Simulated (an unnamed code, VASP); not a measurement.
# Cross-check of In2S3 (alpha-In2S3 ferroelectric layer monolayer) between VASP and the unnamed code

Aim: how closely do two programs agree when they are given the same cell, functional and k mesh? Of the first pair: The structure shown is the start of the unnamed-code relaxation below; VASP solves that cell, so the two are compared at the walk's first step.

Program: the unnamed code. Level of theory: plane waves, with VASP 6.6.1 beside it; LDA. Results are calculated unless marked as measured.

## Step 1: The starting structure

The cell holds 5 atoms: 3 S and 2 In. Its edges and angles: a = 3.940 Å, b = 3.940 Å, c = 37.050 Å, α = 90.0°, β = 90.0°, γ = 120.0°. Vacuum lies along c. The height across the vacuum is the one that the program set for its solve, not the one typed.

## Step 2: unnamed code: relaxation, LDA

The unnamed code runs on its default PAW (the set named soft_2) files.

The two programs are compared at the cell with which this relaxation starts, whose forces are those of its first step.

input.yaml reads:

```yaml
crystal:
  lattice:
    - [3.94, 0.0, 0.0]
    - [-1.97, 3.4121400909, 0.0]
    - [0.0, 0.0, 24.6250659211]
  atoms:
    - { symbol: S, position: [0.0, 0.0, 0.3654812551] }
    - { symbol: In, position: [0.3333333333, 0.6666666667, 0.4157703626] }
    - { symbol: S, position: [0.3333333333, 0.6666666667, 0.5160746627] }
    - { symbol: In, position: [0.6666666667, 0.3333333333, 0.5837574595] }
    - { symbol: S, position: [0.0, 0.0, 0.6345187449] }
  periodic: [true, true, false]
kpoints:
  mp_grid: { grid: [12, 12, 1] }
hamiltonian:
  xc: lda
scf:
  occupations: { method: fermi_dirac, width: 0.05 }
  convergence: { dr2_threshold: 1.0e-09 }
relax:
  f_tol: 0.004
  max_steps: 90
  cell: {}
output:
  write_potential: true
  write_density: true
  volumetric_format: npy
```

On the command line:

```bash
$ dft run input.yaml --threads 4 --pin off --max-ram 6144MiB --backend cpu --events-out ev --progress --plain --runs-dir out
```

Numbers of over 12 decimals in the logs are rounded to 6 here.

Output:

```text
Warning: crystal.periodic: the lattice vector that does not repeat stood 0.000° off the slab's normal, 24.625 Å along it as the deck builds it. The run solves the slab on a vector along the normal, 37.050 Å long, with every atom where it was (on the deck's vector they left 18.00 Å outside them, and the widest stretch free of ions among them is 2.47 Å). A fractional position that the run reports is one of the run's ce [...]
Warning: relax.cell: scf.convergence.dr2_threshold = 1e-9 eV is looser than the 1.80901951654e-10 eV advised for a relaxation that steers and ends on the stress (1e-10 eV for each atom of the cell: 5, times the square of relax.cell.stress_2d_tol = 0.05 N/m over 16.6 Å (the atoms' height at the walk's start and 5 Å past either face), 3.008e-2 GPa, over a crystal's default 0.05). What an SCF threshold leaves in a stress goes as its square root, and in the free energy as the threshold itself, and one threshold admits the most on a small cell: [figures from the program's tests cut] Set scf.convergence.dr2_threshold to 1.80901951654e-10 eV or tighter. [rest of the remark cut]
crystal.periodic: the lattice vector that does not repeat stood 0.000° off the slab's normal, 24.625 Å along it as the deck builds it. The run solves the slab on a vector along the normal, 37.050 Å long, with every atom where it was (on the deck's vector they left 18.00 Å outside them, and the widest stretch free of ions among them is 2.47 Å). A fractional position that the run reports is one of the run's cell, which [...]
Engine: dft, x86_64-unknown-linux-gnu
Pseudopotentials: kind: paw
Pseudopotential: S, paw, valence charge 6, recommended cutoff 420 eV (normal), S.paw
Pseudopotential: In, paw, valence charge 13, recommended cutoff 420 eV (normal), In.paw
Functional definition: SPW92
  exchange = slater_x
  correlation = pw_c
Crystal: 5 atoms, lattice volume = 498.096 Å³
Basis set: ecut = 420 eV, 9819 PW (Γ)
Bands: 27, of which v1, the nominal top of the filled ones, is band 22 counted from 1 (21 counted from 0)
Symmetry: 6 space group operations
Space group: P3m1 (ITA 156), of the structure as read, at distance tolerance 7.9e-5 Å
k-points: 19 of 144 (time reversal used)
[...]
SCF iter   4: F=—  HF=-13525.505001 eV  |F-HF|=—  |Δ(HF+E_count)|=   2.69e-5  Δρ=3.20e-6  dr2=1.02e-7  ethr=1.78e-9  ⟨swp⟩=2.6  Hψ=960  notcnv=0
SCF iter   5: F=—  HF=-13525.505001 eV  |F-HF|=—  |Δ(HF+E_count)|=   1.68e-8  Δρ=1.24e-6  dr2=6.73e-9  ethr=2.31e-10  ⟨swp⟩=3.5  Hψ=1035  notcnv=0
SCF iter   6: F=—  HF=-13525.505001 eV  |F-HF|=—  |Δ(HF+E_count)|=   1.04e-9  Δρ=4.74e-7  dr2=2.12e-9  ethr=1.53e-11  ⟨swp⟩=3.1  Hψ=1186  notcnv=0
SCF iter   7: F=-13525.505001 eV  HF=-13525.505001 eV  |F-HF|=1.60e-10  |Δ(HF+E_count)|=  3.38e-10  Δρ=1.79e-7  dr2=2.31e-10  ethr=2.27e-12  ⟨swp⟩=10.8  Hψ=4048  notcnv=0
SCF 6 converged in 7 iterations: F = -13525.505001 eV  dr2 = 2.31e-10
relax step   6: F+E_penalty+E_count = -13525.50500100 eV  Δ(F+E_penalty+E_count) = -6.906e-6 eV  max|allowed force component| = 3.095e-3 eV/Å  Δτ_max = 0.0012 Å  P = +0.003 N/m  Ω = 468.855 Å³  energy of the carried Pulay correction = +9.750e-4 eV  fix = [c, alpha, beta]  reactions: c +0.000 N/m  (7 SCF iters, accepted)
Initial wavefunctions: pseudopotential atomic-orbital guess (no wavefunctions were taken with the density)
iter 1 solved again at ethr=3.00e-7 eV; its pass at ethr=3.10e-3 eV (dr2=1.32e-4 eV) is discarded
SCF iter   1: F=—  HF=-13525.503943 eV  |F-HF|=—  |Δ(HF+E_count)|=         —  Δρ=3.20e-5  dr2=7.14e-7  ethr=3.00e-7  ⟨swp⟩=5.7  Hψ=6405  notcnv=0
preconditioner: auto → Resta (q_TF=auto, 1.839 Å⁻¹)  ε∞=1.8  [insulator: Δε(μ)=1.140 eV  Ē_g=13.071 eV  σ=0.050 eV  W_gap=1.00  n_scr=20 (ndim 8)  ℏωp=11.4 eV  f_vac=0.731  D(μ)=0.00/eV (n_scr^D=0)  ε∞_Penn≈1.8  vacuum switching on, ρ_ref=1.2e-2 e/Å³]
SCF iter   2: F=—  HF=-13525.503918 eV  |F-HF|=—  |Δ(HF+E_count)|=   2.44e-5  Δρ=1.53e-5  dr2=1.63e-7  ethr=1.62e-9  ⟨swp⟩=3.5  Hψ=1377  notcnv=0
SCF iter   3: F=—  HF=-13525.503918 eV  |F-HF|=—  |Δ(HF+E_count)|=   8.21e-8  Δρ=2.81e-6  dr2=1.77e-7  ethr=3.71e-10  ⟨swp⟩=3.1  Hψ=975  notcnv=0
SCF iter   4: F=—  HF=-13525.503918 eV  |F-HF|=—  |Δ(HF+E_count)|=   3.56e-9  Δρ=1.88e-6  dr2=1.31e-7  ethr=3.71e-10  ⟨swp⟩=2.5  Hψ=691  notcnv=0
SCF iter   5: F=—  HF=-13525.503918 eV  |F-HF|=—  |Δ(HF+E_count)|=   9.96e-9  Δρ=8.39e-7  dr2=2.40e-8  ethr=2.97e-10  ⟨swp⟩=1.6  Hψ=579  notcnv=0
SCF iter   6: F=—  HF=-13525.503918 eV  |F-HF|=—  |Δ(HF+E_count)|=   2.58e-9  Δρ=2.17e-7  dr2=1.28e-9  ethr=5.47e-11  ⟨swp⟩=2.2  Hψ=796  notcnv=0
SCF iter   7: F=-13525.503918 eV  HF=-13525.503918 eV  |F-HF|=3.64e-11  |Δ(HF+E_count)|=  1.09e-11  Δρ=5.18e-8  dr2=1.40e-11  ethr=2.27e-12  ⟨swp⟩=14.1  Hψ=4429  notcnv=0
SCF 7 converged in 7 iterations: F = -13525.503918 eV  dr2 = 1.40e-11
relax step   7: F+E_penalty+E_count = -13525.50391829 eV  Δ(F+E_penalty+E_count) = +1.083e-3 eV  max|allowed force component| = 3.246e-3 eV/Å  Δτ_max = 0.0000 Å  P = +0.006 N/m  Ω = 468.855 Å³  fix = [c, alpha, beta]  reactions: c +0.000 N/m  stress off target by 5.81e-3 N/m on what of the cell is left free  SCF on the basis re-selected at this cell (its energy is not comparable with the rows above)  (7 SCF iters)
basis re-selected at this cell: Δ(F+E_penalty+E_count) = +1.083e-3 eV, ΔP = +0.002 N/m vs the last step (what re-selecting the basis moved, of the pressure what is left beyond the Pulay correction that the steps carried, after the strain that the cell walked since its last selection, with what the two solves' SCF thresholds leave and, on support functions, any second-order correction that the steps lacked; it is no m [...]
WARN: The output density's exchange-correlation potential varies sharply where the density is thin. Do not read a vacuum level from v_tot or v_xc, or from such a field of the output density. On a cell that repeats whose density bears no net charge and no dipole along the vacuum's axis use v_es (v_loc + v_h of the components); under efield.dipole_correction with no amplitude use v_es + v_field, which holds any externa [...]
SCF converged after 7 iterations
Free energy (F): -13525.503918 eV
Harris-Foulkes:  -13525.503918 eV  (|F-HF|=3.64e-11)
Internal energy: -13525.503917 eV  (E = F + TS)
E sigma→0 (E₀):  -13525.503918 eV
Entropy (-TS):   -0.000001 eV (-0.000 meV/atom)
Fermi energy:    -5.766607 eV
--- Per-component energies (eV) ---
  E_band       = -678.576518
  E_kinetic    = 810.311363
  E_local      = -94430.729236  (includes V_loc(G=0)·N_el)
  E_nonlocal   = 832.259278
  E_hartree    = 46601.680330
  E_xc         = -713.933783
  E_vxc        = -463.259465  (∫ρ·V_xc dr)
  E_paw        = -9742.137350  (= ΣΔE_a)
  E_vpaw       = -630.519360  (= ΣTr[D̂ρ^β])
  E_aug_tail   = 0.000056  (compensation charges beyond the density's cutoff)
  E_ewald      = 43116.016759
  E_core_change = 1.028665  (= ΣΔE_core)
  E_smearing   = -0.000001  (= −TS)
  E_closure    = 0.000000  (closes the sum)
  Σ components = -13525.503918   (vs F -13525.503918, Δ=0.00e0)
--- Forces (eV/Å), atoms counted from 1 ---
  atom   1  S     -0.00000000     0.00000000    -0.00135515
  atom   2  In     0.00000000    -0.00000000     0.00326796
  atom   3  S     -0.00000000     0.00000000    -0.00279966
  atom   4  In     0.00000000     0.00000000     0.00195725
  atom   5  S      0.00000000    -0.00000000    -0.00096199
  max |Σ_I F_I| component: 1.08e-4 eV/Å
--- 2D stress c σ (N/m, compression-positive) ---
        0.005810       0.000000       0.000000
        0.000000       0.005810       0.000000
        0.000000       0.000000       0.000000
  P = ½ c Tr σ = 0.0058 N/m
--- Band table (eV; the first three rows and the last of 19) ---
  k-point 0: bands = [... 18 lower, -6.8904, -6.8904, -6.4460, -6.4460, -5.2669, -3.6358, -2.3398, -1.2746, ... 1 higher]
  k-point 1: bands = [... 18 lower, -7.1118, -7.0393, -6.7055, -6.4159, -4.9315, -3.3246, -2.0283, -1.5978, ... 1 higher]
  k-point 2: bands = [... 18 lower, -7.4496, -7.3573, -7.0005, -6.4066, -4.3766, -2.9858, -2.2261, -1.3837, ... 1 higher]
  k-point 18: bands = [... 18 lower, -8.7890, -8.6449, -7.9092, -6.6794, -3.6687, -3.3419, -1.9799, -1.2030, ... 1 higher]
  the weakly bound empty levels are not read free of the cell's end (no_gap_told)
--- Relaxed structure (6 steps of the walk, 6 accepted, 1 SCFs on fresh bases) ---
  F+E_penalty+E_count = -13525.50391829 eV   max|allowed force component| = 3.246e-3 eV/Å   (the final SCF, on the basis selected at the relaxed cell)
  cell:  # Å, volume = 468.8550 Å³
    - [3.822602, 0, 0]
    - [-1.911301, 3.310470, 0]
    - [0, 0, 37.050132]
  atoms:
    - { symbol: S, position: [4.7703245510594004e-17, 2.2204460492987807e-17, 0.247647] }
    - { symbol: In, position: [0.333333, 0.666667, 0.278575] }
    - { symbol: S, position: [0.333333, 0.666667, 0.342530] }
    - { symbol: In, position: [0.666667, 0.333333, 0.385363] }
    - { symbol: S, position: [4.171726134568076e-17, 2.2204460492987807e-17, 0.417860] }
```

The job ended after 60 s (4 threads of AMD EPYC 7R43 (Zen 3), shared host).

The column dr2 measures how far the density is from self-consistency, as an energy; F and HF (Harris–Foulkes) agree once it is small.

## Step 3: VASP: single point, LDA, start cell, pair 1

The same cell, functional (in two slightly different forms), mesh and smearing now go to VASP, with its own data sets.

Lines of VASP's logs that name or quote its potential files are left out.

INCAR reads:

```
SYSTEM = In2S3
PREC = Accurate
ENCUT = 400
EDIFF = 1E-06
NELM = 120
ISMEAR = -1
SIGMA = 0.05
LREAL = .FALSE.
ALGO = Normal
GGA = PW92
NBANDS = 28
LORBIT = 11
LWAVE = .FALSE.
LCHARG = .FALSE.
ISIF = 2
LDIPOL = .TRUE.
IDIPOL = 3
DIPOL = 0.5 0.5 0.335
LVHAR = .TRUE.
LASPH = .TRUE.
GGA_COMPAT = .FALSE.
EFERMI = MIDGAP
NELMDL = -8
KPAR = 2
```

POSCAR reads:

```
In2S3
1.0
    3.9400000000      0.0000000000      0.0000000000
   -1.9700000000      3.4121400000      0.0000000000
    0.0000000000      0.0000000000     37.0501320000
S In
3 2
Direct
    1.0000000000      0.0000000000      0.2429141143
    0.3333333333      0.6666666667      0.3430047969
    1.0000000000      0.0000000000      0.4217276743
    0.3333333333      0.6666666667      0.2763383677
    0.6666666666      0.3333333334      0.3879896028
```

KPOINTS reads:

```
Automatic mesh
0
Gamma
12 12 1
0 0 0
```

PAW data sets: S and In_d (LDA family, release 64).

On the command line:

```bash
$ mpirun -np 2 vasp_std
```

Output:

```text
[banner, memory and clock lines left out]
running    2 mpi-ranks, on    1 nodes
 distrk:  each k-point on    1 cores,    2 groups
 distr:  one band on    1 cores,    1 groups

 POSCAR found type information on POSCAR S In
 POSCAR found :  2 types and       5 ions
|                                                                             |
|               ----> ADVICE to this user running VASP <----                  |
|                                                                             |
|     You enforced a specific xc type in the INCAR file but a different       |
|     [... a line on the potential file left out ...]
|     I HOPE YOU KNOW WHAT YOU ARE DOING!                                     |
|                                                                             |

 LDA part: xc-table for (Slater(with rela. corr.)+PW92), standard interpolation
 POSCAR, INCAR and KPOINTS ok, starting setup
 FFT: planning ... GRIDC
 FFT: planning ... GRID_SOFT
 FFT: planning ... GRID
 WAVECAR not read
 entering main loop
       N       E                     dE             d eps       ncg     rms          rms(c)
DAV:   1     0.325310716808E+03    0.32531E+03   -0.15458E+04  1288   0.100E+03
DAV:   2     0.193066467128E+02   -0.30600E+03   -0.30049E+03  1392   0.275E+02
DAV:   3    -0.226387240891E+02   -0.41945E+02   -0.41705E+02  1400   0.124E+02
DAV:   4    -0.239650314750E+02   -0.13263E+01   -0.13236E+01  1380   0.275E+01
DAV:   5    -0.240155789733E+02   -0.50547E-01   -0.50539E-01  1628   0.487E+00
DAV:   6    -0.240164950731E+02   -0.91610E-03   -0.91607E-03  1644   0.582E-01
DAV:   7    -0.240165184586E+02   -0.23386E-04   -0.23385E-04  1676   0.973E-02
DAV:   8    -0.240165192929E+02   -0.83425E-06   -0.83451E-06  1564   0.172E-02    0.958E+00
DAV:   9    -0.228267018246E+02    0.11898E+01   -0.26047E+00  1592   0.318E+01    0.692E+00
DAV:  10    -0.227953056140E+02    0.31396E-01   -0.11603E+00  1556   0.759E+00    0.185E+00
DAV:  11    -0.227754862290E+02    0.19819E-01   -0.14084E-01  1556   0.394E+00    0.121E+00
DAV:  12    -0.227736974798E+02    0.17887E-02   -0.23074E-02  1440   0.857E-01    0.351E-01
DAV:  13    -0.227738905557E+02   -0.19308E-03   -0.30021E-03  1340   0.386E-01    0.201E-01
DAV:  14    -0.227739612665E+02   -0.70711E-04   -0.54626E-04  1680   0.172E-01    0.112E-01
[...]
DAV:  19    -0.227741605403E+02   -0.19667E-04   -0.50962E-07   832   0.380E-03    0.228E-03
DAV:  20    -0.227742069320E+02   -0.46392E-04   -0.41937E-06   940   0.687E-03    0.374E-03
DAV:  21    -0.227742118438E+02   -0.49117E-05   -0.11268E-07   848   0.202E-03    0.268E-03
DAV:  22    -0.227742264732E+02   -0.14629E-04   -0.68383E-07   864   0.231E-03    0.137E-03
DAV:  23    -0.227742305640E+02   -0.40908E-05   -0.73561E-08   828   0.207E-03    0.587E-04
DAV:  24    -0.227742334634E+02   -0.28995E-05   -0.31955E-08   712   0.109E-03    0.540E-04
DAV:  25    -0.227742363039E+02   -0.28405E-05   -0.55469E-08   804   0.867E-04    0.350E-04
DAV:  26    -0.227742367785E+02   -0.47461E-06   -0.79962E-09   724   0.627E-04
   1 F= -.22774237E+02 E0= -.22774235E+02  d E =-.390199E-05
```

[end of part 1 of 2]

[Lines on the potential files, build, host, timing and source positions are cut from VASP's logs without a mark.]

[Logs are printed without paths, hosts, clocks, repeated set-up lines and the standing remarks that a program may print on its own settings, such as how far it seeks lower states.]

[Hosts, paths, dates, database ids (printed as entryN), source tags and the programs' standing remarks are cut or masked in the printed files.]

[VASP runs that did not converge can be left out without a line of their own.]
